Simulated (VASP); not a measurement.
# SiH₂Cl₂: screened Coulomb integrals of an active space by constrained RPA

SiH₂Cl₂, molecule in box, 5 atoms in the cell. PBE, constrained RPA for the effective Coulomb interaction; PAW potentials Cl_GW, Si_GW, H_GW (PBE set).

Room added around the molecule (Å): 8; Target states: HOMO-1 to LUMO+1; Empty bands asked for: 362; Cutoff of the response function (eV): 80.

## Input

INCAR.step1:
```
SYSTEM = SiH2Cl2
ENCUT = 420
PREC = Accurate
ISMEAR = -1
SIGMA = 0.02
LASPH = .TRUE.
EDIFF = 1E-7
GGA = PE
ALGO = Normal
NELM = 150
LWAVE = .TRUE.
LCHARG = .FALSE.
```

INCAR.step2, as INCAR.step1 but for:
```
- NELM = 150
+ NELM = 40
+ NELMIN = 12
+ NBANDS = 372
+ LOPTICS = .TRUE.
```

INCAR.step3:
```
ALGO = CRPA ; ENCUT = 420
ENCUTGW = 80 ; GGA = PE
ISMEAR = -1 ; LASPH = True
LCHARG = False ; LOCALIZED_BASIS = BLOCH
LWAVE = False ; NBANDS = 372
NCRPA_BANDS = 9 10 11 12 ; NTARGET_STATES = 9 10 11 12
PREC = Accurate ; PRECFOCK = Fast
SIGMA = 0.02
```

KPOINTS:
```
k-points
0
Gamma
  1 1 1
```

POSCAR:
```
SiH2Cl2
1.0
   10.4300000000      0.0000000000      0.0000000000
    0.0000000000     10.5600000000      0.0000000000
    0.0000000000      0.0000000000     10.9300000000
Cl Si H
2 1 2
Direct
    0.3833844700      0.4705776500      0.6341857300
    0.4060978000      0.6211647700      0.3658142700
    0.4958389300      0.5010416700      0.4843046600
    0.5164717100      0.3788352300      0.4218801500
    0.6166155300      0.5605397700      0.5247712700
```

Commands (each step's output is kept before the next begins):
```
cat potpaw_PBE.64/Cl_GW/POTCAR potpaw_PBE.64/Si_GW/POTCAR potpaw_PBE.64/H_GW/POTCAR > POTCAR
cp INCAR.step1 INCAR
mpirun -np 4 vasp_std > vasp.out
cp INCAR.step2 INCAR
mpirun -np 4 vasp_std > vasp.out
cp INCAR.step3 INCAR
mpirun -np 4 vasp_std > vasp.out
```

## Result

- Screened Coulomb integral, mean over all pairs of target states (eV): 5.89
- Bare Coulomb integral, mean over all pairs (eV): 6.94
- Screened exchange between different states, mean (eV): 0.17
- Bare exchange between different states, mean (eV): 0.25

Target levels:

| Band | Energy (eV) | Occupation |
|---|---|---|
| 9 | -7.58 | 1.00 |
| 10 | -7.26 | 1.00 |
| 11 | -0.69 | 0.00 |
| 12 | -0.50 | 0.00 |

Screened density-density integrals (eV):

| Band | 9 | 10 | 11 | 12 |
|---|---|---|---|---|
| 9 | 7.42 | 6.20 | 5.78 | 5.48 |
| 10 | 6.20 | 6.71 | 5.73 | 5.68 |
| 11 | 5.78 | 5.73 | 5.74 | 5.35 |
| 12 | 5.48 | 5.68 | 5.35 | 5.92 |

Screened exchange integrals (eV):

| Band | 9 | 10 | 11 | 12 |
|---|---|---|---|---|
| 9 | 7.42 | 0.21 | 0.26 | 0.15 |
| 10 | 0.21 | 6.71 | 0.12 | 0.12 |
| 11 | 0.26 | 0.12 | 5.74 | 0.19 |
| 12 | 0.15 | 0.12 | 0.19 | 5.92 |

Bare density-density integrals (eV):

| Band | 9 | 10 | 11 | 12 |
|---|---|---|---|---|
| 9 | 9.59 | 7.48 | 6.78 | 6.13 |
| 10 | 7.48 | 7.99 | 6.67 | 6.53 |
| 11 | 6.78 | 6.67 | 6.82 | 6.20 |
| 12 | 6.13 | 6.53 | 6.20 | 7.02 |

VASP 6.6.1 took 97 s on 4 cores (AMD EPYC 9R45 (Zen 5)), a shared host.
